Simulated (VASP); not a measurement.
OSZICAR of a VASP run on Ga₃₁As₃₂:

File OSZICAR:
```
       N       E                     dE             d eps       ncg     rms          rms(c)
DAV:   1    -0.258414603739E+03   -0.25841E+03   -0.78324E-05   824   0.166E-02    0.970E-03
RMM:   2    -0.258414596208E+03    0.75313E-05   -0.24064E-05   692   0.691E-03    0.464E-03
RMM:   3    -0.258414595409E+03    0.79871E-06   -0.49647E-06   560   0.337E-03    0.167E-03
RMM:   4    -0.258414595432E+03   -0.22303E-07   -0.25065E-06   527   0.174E-03
   1 F= -.25841460E+03 E0= -.25839538E+03  d E =-.384227E-01  mag=     1.0000
```

Problem. Which electronic solver shows in the log?

Solution. It is blocked Davidson (ALGO = Normal, or the opening steps of other solvers) and then RMM-DIIS (ALGO = Fast or VeryFast). The INCAR had ALGO = Fast.

Problem. How was spin treated?

Solution. Collinear spin (ISPIN = 2): the summary line carries one mag value, 1.00 μB in the cell.

Problem. Can the final energy be trusted as converged?

Solution. Self-consistency was reached. It stopped with EDIFF = 1E-6, NELM = 100 (PBE GGA, plane waves, VASP's PBE PAW potentials (set 64)). The cell is charged, with a uniform compensating background.  The supercell is sampled at Γ alone, which is coarse: total energies, pressure and levels can be off, energies of defects by several tenths of an eV.

The cell is a supercell with a defect, built from GaAs (zinc blende): vac_Ga, charge +2. The total moment is imposed (NUPDOWN), so this need not be the lowest spin state.
